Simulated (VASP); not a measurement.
Method: PBEsol GGA, VASP's PBE PAW potentials (set 64) (plane waves; VASP 6.6.1).

The input files of a VASP run:

**INCAR**
```
SYSTEM = AlSb
PREC = Accurate
ENCUT = 400
EDIFF = 1E-7
NELM = 100
ALGO = Normal
LREAL = .FALSE.
LASPH = .TRUE.
ISMEAR = -5
GGA = PS
LMAXMIX = 4
LWAVE = .FALSE.
LCHARG = .TRUE.
LORBIT = 11
NEDOS = 601
ISIF = 2
```

### POSCAR
```
AlSb
1
    0.0000000000     3.0841223129     3.0841223129
    3.0841223129     0.0000000000     3.0841223129
    3.0841223129     3.0841223129     0.0000000000
Al Sb
1 1
Direct
  0.0000000000   0.0000000000   0.0000000000
  0.2500000000   0.2500000000   0.2500000000
```

KPOINTS:
```
Regular mesh
0
gamma
8 8 8
```

POTCAR, in this order: Al Sb (PBE.64 set). Program: vasp_std.

Unless said otherwise, spin-orbit coupling is left out, though it shifts the bands of the heavy elements here.

Q: Estimate the energy per atom (σ→0), band gap (on the k-mesh).

A: 
```yaml
energy per atom (σ→0): -4.433 eV/atom
band gap (on the k-mesh): 1.14 eV
```

File OSZICAR:
```
...
DAV:   6    -0.889983866019E+01    0.90603E-01   -0.10828E-01   544   0.151E+00    0.204E+00
DAV:   7    -0.886694429927E+01    0.32894E-01   -0.10099E-01   560   0.158E+00    0.440E-01
DAV:   8    -0.886676064234E+01    0.18366E-03   -0.63569E-03   464   0.468E-01    0.100E-01
DAV:   9    -0.886688656548E+01   -0.12592E-03   -0.36213E-04   632   0.133E-01    0.223E-02
DAV:  10    -0.886689665117E+01   -0.10086E-04   -0.10579E-05   640   0.204E-02    0.139E-02
DAV:  11    -0.886690770607E+01   -0.11055E-04   -0.14416E-05   536   0.263E-02    0.360E-03
DAV:  12    -0.886690775713E+01   -0.51057E-07   -0.37231E-07   600   0.363E-03
   1 F= -.88669078E+01 E0= -.88669078E+01  d E =0.000000E+00
```

The structure was generated: AlSb was put into the zinc blende type (F-43m), which need not be its known phase. It was relaxed first, which changed the volume by +8 %.
